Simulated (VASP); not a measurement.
A run of VASP 6.6.1 is set up as follows.

Contents of INCAR:

```
SYSTEM = Sc12H
ALGO     = Normal         ! electronic algorithm
EDIFF    = 1E-7           ! SCF threshold, eV
ENCUT    = 520            ! plane-wave cutoff, eV
GGA      = PS             ! functional
ISIF     = 2              ! what is computed and relaxed
ISMEAR   = -1             ! smearing method
LASPH    = .TRUE.         ! aspherical terms in the spheres
LCHARG   = .TRUE.         ! write CHGCAR
LELF     = .TRUE.         ! ELF
LREAL    = .FALSE.        ! projectors in reciprocal space
LVHAR    = .TRUE.       
LWAVE    = .FALSE.        ! write WAVECAR
NBANDS   = 78             ! bands
NELM     = 100            ! most SCF steps
PREC     = Accurate       ! precision mode
SIGMA    = 0.1            ! smearing width, eV
```

KPOINTS

```
k-points
0
G
  2 1 2
  0 0 0
```

File POSCAR:

```
Sc12H
1.0
    6.6200000000      0.0000000000      0.0000000000
   -4.9650000000      8.5996320000      0.0000000000
    0.0000000000      0.0000000000      5.2761400000
Sc H
12 1
Direct
   -0.0037457045      0.0208264726      0.0169252522
    0.2038505438      0.2455570192      0.4911166118
    0.0011365086      0.3435495844      0.0084531495
    0.1164384329      0.5379299951      0.5354293101
    0.0085896641      0.6820873265      0.0120921734
    0.1869835829      0.8879217157      0.4973711842
    0.4949856311     -0.0049537003      0.0092870925
    0.6743921378      0.2017877044      0.4949451682
    0.5401490450      0.3439449502     -0.0253404951
    0.6666885141      0.5530469211      0.4887664088
    0.4564494505      0.6540977567     -0.0027292680
    0.6567803169      0.8713163540      0.4858476083
    0.4684887376      0.6583072392      0.6386108026
```

Potentials or basis: VASP PAW PBE potentials, release 64 (Sc_sv, H).

Command:

```sh
$ cat potpaw_PBE.64/Sc_sv/POTCAR potpaw_PBE.64/H/POTCAR > POTCAR
$ mpirun -np 1 vasp_std > vasp.out
```

Task: Predict the pressure.

Result: -1.9 GPa.

Task: Predict the largest force.

Result: 0.972 eV/Å.

Stress tensor (GPa, compression positive):
```
-2.97  0.22  0.21
 0.22 -0.47 -0.02
 0.21 -0.02 -2.34
```

Caveat: the k points lie up to 0.73 Å⁻¹ apart; the PAW data sets were made with another functional, which shifts forces and pressure a little.

Run time: the PBEsol single point behind this (13 atoms in its input) took 3.6 min (wall time) on one MPI rank of Intel Xeon Platinum 8488C (Sapphire Rapids). The host was shared with other jobs.
